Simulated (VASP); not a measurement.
# InHgH3 (Pmc2_1) in VASP: single point with PBE

Aim: the single point of InHgH3 with PBE.

Program: VASP 6.6.1. These are calculated values, not measurements. Logs are shortened: lines on timing, memory, paths and dates and some standing lists are left out, and cuts for length are marked.

### 1 The cell of the first run

Symmetry: Pmc2_1, No. 26, orthorhombic system. The conventional cell has a = 5.082 Å, b = 5.651 Å, c = 5.651 Å, α = 90.00°, β = 90.00°, γ = 90.00°. In (site symmetry m) has 12 H at 2.70 to 3.25 Å within 3.6 Å. Within 2.2 Å of Hg (site symmetry m) lie 2 H at 1.69 to 1.70 Å. Within 2.2 Å of H (site symmetry m) lie 1 Hg at 1.69 Å. Within 2.4 Å of H (site symmetry m) lie 2 Hg at 1.70 to 2.30 Å. H (site symmetry m) has 2 Hg at 2.55 Å and 4 In at 2.70 to 2.95 Å and 8 H at 3.04 to 3.52 Å within 3.6 Å.

### 2 Single point, PBE (atoms displaced along a vibrational mode)

Input file INCAR:

```
PREC     = Accurate       # precision mode
ENCUT    = 520            # plane-wave cutoff, eV
EDIFF    = 1E-7           # SCF threshold, eV
ISMEAR   = 1              # smearing method
SIGMA    = 0.2            # smearing width, eV
LREAL    = False          # projectors in reciprocal space
LASPH    = True           # aspherical terms in the spheres
NELM     = 100            # most SCF steps
ALGO     = Normal         # electronic algorithm
ISIF     = 2              # what is computed and relaxed
LWAVE    = False          # write WAVECAR
LCHARG   = False          # write CHGCAR
GGA      = PE             # functional
NBANDS   = 39             # bands
```

Input file KPOINTS:

```
regular mesh
0
Gamma
  6 6 8
```

Input file POSCAR:

```
InHgH3
1.0
    5.6513467054      0.0000000000      0.0000000000
    0.0000000000      5.6513467054      0.0000000000
    0.0000000000      0.0000000000      5.0823512932
In Hg H
2 2 6
Direct
    0.5000691554      0.4998561686      0.0000000000
    0.0000691554      0.0001438314      0.0000000000
    0.0000092825      0.4999616403      0.5000000000
    0.5000092825      0.0000383597      0.5000000000
    0.7892632453      0.7117644704      0.5000000000
    0.2126205640      0.2884071516      0.5000000000
    0.7126205640      0.2115928484      0.5000000000
    0.2892632453      0.7882355296      0.5000000000
   -0.0116082842      0.4781152531      0.0000000000
    0.4883917158      0.0218847469      0.0000000000
```

Potentials or basis: VASP PAW PBE potentials, release 64 (In_d, Hg, H).

Command:

```sh
$ cat potpaw_PBE.64/In_d/POTCAR potpaw_PBE.64/Hg/POTCAR potpaw_PBE.64/H/POTCAR > POTCAR
$ mpirun -np 1 vasp_std > vasp.out
```

OUTCAR:

```text
PREC = Accurate
   ENCUT = 520
   EDIFF = 1E-7
   ISMEAR = 1
   LREAL = False
   LASPH = True
   NELM = 100
   ISIF = 2
   GGA = PE

 ion  position               nearest neighbor table
   1  0.500  0.500  0.000-   4 3.80   4 3.80   3 3.80   3 3.80   3 3.80   3 3.80   4 3.80   4 3.80
                             2 3.99   2 3.99   2 4.00   2 4.00
   2  0.000  0.000  0.000-   3 3.80   3 3.80   4 3.80   4 3.80   4 3.80   4 3.80   3 3.80   3 3.80
                             1 3.99   1 3.99   1 4.00   1 4.00
   3  0.000  0.500  0.500-   5 1.69   6 1.70   7 2.30   8 2.31   2 3.80   2 3.80   1 3.80   1 3.80
                             1 3.80   1 3.80   2 3.80   2 3.80
   4  0.500  0.000  0.500-   8 1.69   7 1.70   6 2.30   5 2.31   1 3.80   1 3.80   2 3.80   2 3.80
                             2 3.80   2 3.80   1 3.80   1 3.80
   5  0.789  0.712  0.500-   3 1.69   4 2.31
   6  0.213  0.288  0.500-   3 1.70   4 2.30
   7  0.713  0.212  0.500-   4 1.70   3 2.30
   8  0.289  0.788  0.500-   4 1.69   3 2.31
   9  0.988  0.478  0.000-
  10  0.488  0.022  0.000-

  LATTYP: Found a simple tetragonal cell.
 ALAT       =     5.6513467054
 C/A-ratio  =     0.8993168457

  Lattice vectors:

 A1 = (   5.6513467054,   0.0000000000,   0.0000000000)
 A2 = (   0.0000000000,   5.6513467054,   0.0000000000)
 A3 = (   0.0000000000,   0.0000000000,   5.0823512932)

Analysis of symmetry for initial positions (statically):
=====================================================================
 Subroutine PRICEL returns:
 Original cell was already a primitive cell.

 Routine SETGRP: Setting up the symmetry group for a
 simple tetragonal supercell.

 Subroutine GETGRP returns: Found  4 space group operations
 (whereof  2 operations were pure point group operations)
 out of a pool of 16 trial point group operations.

The static configuration has the point symmetry C_1h.
 The point group associated with its full space group is C_2v.

Analysis of symmetry for dynamics (positions and initial velocities):
=====================================================================
 Subroutine PRICEL returns:
 Original cell was already a primitive cell.

 Routine SETGRP: Setting up the symmetry group for a
 simple tetragonal supercell.

 Subroutine GETGRP returns: Found  4 space group operations
 (whereof  2 operations were pure point group operations)
 out of a pool of 16 trial point group operations.

The dynamic configuration has the point symmetry C_1h.
 The point group associated with its full space group is C_2v.

 Subroutine INISYM returns: Found  4 space group operations
 (whereof  2 operations are pure point group operations),
 and found     1 'primitive' translations

----------------------------------------------------------------------------------------

                                     Primitive cell

  volume of cell :     162.3187

  direct lattice vectors                    reciprocal lattice vectors
     5.651346705  0.000000000  0.000000000     0.176948974  0.000000000  0.000000000
     0.000000000  5.651346705  0.000000000     0.000000000  0.176948974  0.000000000
     0.000000000  0.000000000  5.082351293     0.000000000  0.000000000  0.196759323

  length of vectors
     5.651346705  5.651346705  5.082351293     0.176948974  0.176948974  0.196759323

  position of ions in fractional coordinates (direct lattice)
     0.500069155  0.499856169  0.000000000
     0.000069155  0.000143831  0.000000000
     0.000009283  0.499961640  0.500000000
     0.500009283  0.000038360  0.500000000
     0.789263245  0.711764470  0.500000000
     0.212620564  0.288407152  0.500000000
     0.712620564  0.211592848  0.500000000
     0.289263245  0.788235530  0.500000000
     0.988391716  0.478115253  0.000000000
     0.488391716  0.021884747  0.000000000

  ion indices of the primitive-cell ions
   primitive index   ion index
                 1           1
                 2           2
                 3           3
                 4           4
                 5           5
                 6           6
                 7           7
                 8           8
                 9           9
                10          10

----------------------------------------------------------------------------------------

 KPOINTS: regular mesh

Automatic generation of k-mesh.
 Grid dimensions read from file:
 generate k-points for:    6    6    8

 Generating k-lattice:

  Cartesian coordinates                     Fractional coordinates (reciprocal lattice)
     0.029491496  0.000000000  0.000000000     0.166666667  0.000000000  0.000000000
     0.000000000  0.029491496  0.000000000     0.000000000  0.166666667  0.000000000
     0.000000000  0.000000000  0.024594915     0.000000000  0.000000000  0.125000000

  Length of vectors
     0.029491496  0.029491496  0.024594915

  Shift w.r.t. Gamma in fractional coordinates (k-lattice)
     0.000000000  0.000000000  0.000000000

 Subroutine IBZKPT returns following result:
 ===========================================

 Found     80 irreducible k-points:

 Following reciprocal coordinates:
            Coordinates               Weight
  0.000000  0.000000  0.000000      1.000000
  0.166667  0.000000  0.000000      2.000000
  0.000000  0.166667  0.000000      2.000000
  0.333333  0.000000  0.000000      2.000000
  0.000000  0.333333  0.000000      2.000000
  0.500000  0.000000  0.000000      1.000000
[... 16 lines left out ...]
  0.000000  0.500000  0.125000      2.000000
  0.166667  0.166667  0.125000      8.000000
 [... further k-points ...]
   k-points           NKPTS =     80   k-points in BZ     NKDIM =     80   number of bands    NBANDS=     39
   number of dos      NEDOS =    301   number of ions     NIONS =     10
   total plane-waves  NPLWV =  70560
   dimension x,y,z NGX =    42 NGY =   42 NGZ =   40
   dimension x,y,z NGXF=    84 NGYF=   84 NGZF=   80
   ions per type =               2   2   6
   NGX,Y,Z   is equivalent  to a cutoff of  12.36, 12.36, 13.08 a.u.
   NGXF,Y,Z  is equivalent  to a cutoff of  24.71, 24.71, 26.17 a.u.
 SYSTEM =  unknown system
   PREC   = accura    normal or accurate (medium, high low for compatibility)
   ISTART =      0    job   : 0-new  1-cont  2-samecut
   ICHARG =      2    charge: 1-file 2-atom 10-const
   ISPIN  =      1    spin polarized calculation?
   LNONCOLLINEAR =      F non collinear calculations
   LSORBIT =      F    spin-orbit coupling
   LASPH  =      T    aspherical Exc in radial PAW
   ENCUT  =  520.0 eV  38.22 Ry    6.18 a.u.  10.51 10.51  9.45*2*pi/ulx,y,z
   NELM   =    100;   NELMIN=  2; NELMDL= -5     # of ELM steps
   EDIFF  = 0.1E-06   stopping-criterion for ELM
   LREAL  =      F    real-space projection
   EDIFFG = 0.1E-05   stopping-criterion for IOM
   NSW    =      0    number of steps for IOM
   IBRION =     -1    ionic relax: 0-MD 1-quasi-New 2-CG
   NFREE  =      0    steps in history (QN), initial steepest desc. (CG)
   ISIF   =      2    stress and relaxation
   ISYM   =      2    0-nonsym 1-usesym 2-fastsym
   POTIM  = 0.5000    time-step for ionic-motion
   TEBEG  =    0.0;   TEEND  =   0.0 temperature during run
   PSTRESS=    0.0 pullay stress
   NELECT =      56.0000    total number of electrons
   NUPDOWN=      -1.0000    fix difference up-down
   EMIN   =  10.00;   EMAX   =-10.00  energy-range for DOS
   EFERMI =   0.00;   METHOD = LEGACY
   ISMEAR =     1;   SIGMA  =   0.20  broadening in eV -4-tet -1-fermi 0-gaus
   EFERMI_NEDOS =   21; number of points for ismear=-14 and -15
   IALGO  =     38    algorithm
   IMIX   =      4    mixing-type and parameters
     AMIX     =   0.40;   BMIX     =  1.00
     AMIX_MAG =   1.60;   BMIX_MAG =  1.00
  volume/ion in A,a.u.               =      16.23       109.54
  Fermi-wavevector in a.u.,A,eV,Ry     =   1.148192  2.169769 17.937182  1.318346
  Thomas-Fermi vector in A             =   2.284869
   LORBIT       =      0    0 simple, 1 ext, 2 COOP (PROOUT), +10 PAW based schemes
   GGA     = PE    functional components
   LHFCALC =     F    Hartree Fock is set to
   AEXX    =    0.0000 exact exchange contribution
   IVDW    =     0    specifies the selected vdW correction
   LEPSILON=     F    determine dielectric tensor
   LRPA    =     F    only Hartree local field effects (RPA)
 non-spin polarized calculation
 Methfessel and Paxton  Order N= 1 SIGMA  =   0.20
  energy-cutoff  :      520.00
  volume of cell :      162.32
 maximum number of plane-waves:      4407
   NGX = 21   NGY = 21   NGZ = 19

 number of electron      56.0000014 magnetization

 Free energy of the ion-electron system (eV)
  ---------------------------------------------------
  ext. energy  EPLUGINS =         0.00000000
  ---------------------------------------------------
  free energy    TOTEN  =       -21.17206963 eV

  energy without entropy =      -21.17379182  energy(sigma->0) =      -21.17264369

 E-fermi :   2.5132     XC(G=0):  -8.9458

 val. band max:        2.4786435073   @ k =   0.1667   0.1667   0.0000
 cond. band min:       2.5377762845   @ k =   0.0000   0.0000   0.1250
 fundamental gap:      0.0591327772
 Fermi energy:         2.5132071767

 k-point     1 :       0.0000    0.0000    0.0000
  band No.  band energies     occupation
      1     -12.1751      2.00000
      2     -12.1491      2.00000
      3     -12.1454      2.00000
      4     -12.1375      2.00000
      5     -12.1359      2.00000
      6     -12.1296      2.00000
[... 31 lines left out ...]
     38       9.5946      0.00000
     39       9.5995      0.00000

 k-point     2 :       0.1667    0.0000    0.0000
  band No.  band energies     occupation
      1     -12.1722      2.00000
      2     -12.1477      2.00000
      3     -12.1440      2.00000
      4     -12.1396      2.00000
      5     -12.1308      2.00000
      6     -12.1298      2.00000
[... 913 lines left out ...]
     38       7.9407      0.00000
     39      10.4935      0.00000

 k-point    24 :       0.1667    0.1667    0.1250
  band No.  band energies     occupation
      1     -12.1695      2.00000
      2     -12.1487      2.00000
      3     -12.1416      2.00000
      4     -12.1409      2.00000
      5     -12.1339      2.00000
      6     -12.1267      2.00000
[... 31 lines left out ...]
     38       9.0453      0.00000
     39       9.4952      0.00000

 [... further k-points ...]
[... 5 lines left out ...]
  --------------------------------------------------------------------------------------
  -------------------------------------------------------------------------------------
  Total        0.1887677      0.2650625     -0.0527984      0.0000000      0.0000000      0.0000000
  in kB        1.8632438      2.6163167     -0.5211502      0.0000000      0.0000000      0.0000000
  external PRESSURE =       1.3194701 kB  Pullay stress =       0.0000000 kB

 VOLUME and BASIS-vectors are now :
 -----------------------------------------------------------------------------
  energy-cutoff  :      520.00
  volume of cell :      162.32
      direct lattice vectors                 reciprocal lattice vectors
     5.651346705  0.000000000  0.000000000     0.176948974  0.000000000  0.000000000
     0.000000000  5.651346705  0.000000000     0.000000000  0.176948974  0.000000000
     0.000000000  0.000000000  5.082351293     0.000000000  0.000000000  0.196759323

 POSITION                                       TOTAL-FORCE (eV/Angst)
 -----------------------------------------------------------------------------------
      2.82606      2.82486      0.00000         0.058516     -0.120222      0.000000
      0.00039      0.00081      0.00000         0.058516      0.120222      0.000000
      0.00005      2.82546      2.54118         0.015890     -0.059438      0.000000
      2.82573      0.00022      2.54118         0.015890      0.059438      0.000000
      4.46040      4.02243      2.54118        -0.051095      0.057217      0.000000
      1.20159      1.62989      2.54118         0.061964     -0.052731      0.000000
      4.02727      1.19578      2.54118         0.061964      0.052731      0.000000
      1.63473      4.45459      2.54118        -0.051095     -0.057217      0.000000
      5.58574      2.70200      0.00000        -0.085275     -0.163208      0.000000
      2.76007      0.12368      0.00000        -0.085275      0.163208      0.000000
 -----------------------------------------------------------------------------------
    total drift:                                0.000004      0.000000      0.000000

  FREE ENERGIE OF THE ION-ELECTRON SYSTEM (eV)
  ---------------------------------------------------
  free  energy   TOTEN  =       -21.1720696303 eV

  energy  without entropy=      -21.1737918227  energy(sigma->0) =      -21.17264369
```

Wall time 10 min (1 thread of AMD EPYC 7R43 (Zen 3), shared host); peak memory 0.51 GiB.

What came out:

```
Free energy            : -21.1721 eV
Pressure               : 0.1 GPa
Largest force          : 0.184 eV/Å
Band gap on the k mesh : zero (bands 28 and 29 overlap by 0.28 eV)
```

Forces in eV/Å, atoms in the order of the input:
```
In   0.059 -0.120  0.000
In   0.059  0.120  0.000
Hg   0.016 -0.059  0.000
Hg   0.016  0.059  0.000
H   -0.051  0.057  0.000
H    0.062 -0.053  0.000
H    0.062  0.053  0.000
H   -0.051 -0.057  0.000
H   -0.085 -0.163  0.000
H   -0.085  0.163  0.000
```

Stress tensor (GPa, compression positive):
```
 0.19  0.00  0.00
 0.00  0.26  0.00
 0.00  0.00 -0.05
```

Levels at points of the mesh, in eV from the Fermi level:
```tsv
k point	band 26	band 27	band 28	band 29	band 30	band 31
(0.00, 0.00, 0.00)	-3.22	-0.38	0.19	0.36	1.21	1.32
(0.50, 0.00, 0.00)	-2.77	-1.10	-1.10	1.06	1.06	1.72
(0.00, 0.50, 0.00)	-2.75	-1.23	-0.96	1.04	1.08	1.62
(0.50, 0.50, 0.00)	-2.43	-1.09	-1.09	2.29	2.29	2.61
(0.00, 0.00, 0.50)	-3.12	-2.53	0.04	0.43	0.71	1.49
(0.50, 0.00, 0.50)	-2.38	-1.70	-1.70	0.74	0.74	1.56
(0.00, 0.50, 0.50)	-2.38	-1.90	-1.54	0.72	0.76	1.54
(0.50, 0.50, 0.50)	-4.14	-3.84	-3.84	2.59	2.59	3.78
```

Caveat: the cell differs from its parent crystal (atoms displaced along a vibrational mode); spin-orbit coupling is left out, which moves the levels of the heavy elements.

The gap in the log of VASP goes by the Fermi energy; the results here count the filled bands.